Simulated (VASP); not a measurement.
Data:

```
CELL_PARAMETERS angstrom
      0.00000     2.71782     2.71782
      2.71782     0.00000     2.71782
      2.71782     2.71782     0.00000
ATOMIC_POSITIONS crystal
  Si 0.00000 0.00000 0.00000
  Si 0.25000 0.25000 0.25000
```

The numbers are results of PBEsol GGA, VASP's PBE PAW potentials (set 64) (plane waves; VASP), not measurements. Numerical set-up: 480 eV cut-off, 8×8×8 Γ-centred mesh, Gaussian smearing of 0.050 eV, potentials Si.

Each relaxation starts from this cell; other phases were not tried.

The cell is relaxed at 2 GPa. What happens?

The volume per atom goes from 20.08 to 19.67 Å³ (-2.0 %), and the cell becomes a = b = c = 5.3990 Å, α = β = γ = 90.00°, space group Fd-3m. The gap on the mesh goes from 0.51 to 0.47 eV.

The cell is relaxed at 30 GPa. What happens?

The volume per atom goes from 20.08 to 16.30 Å³ (-18.8 %), and the cell becomes a = b = c = 5.071 Å, α = β = γ = 90.00°, space group Fd-3m. The gap on the mesh goes from 0.51 to 0.10 eV. This is silicon held in the diamond structure: real silicon turns into denser, metallic phases well below this pressure.

Failed runs are left out, and for metals the shear rows, which the mesh's noise covers.

The compound is Si in the diamond structure.
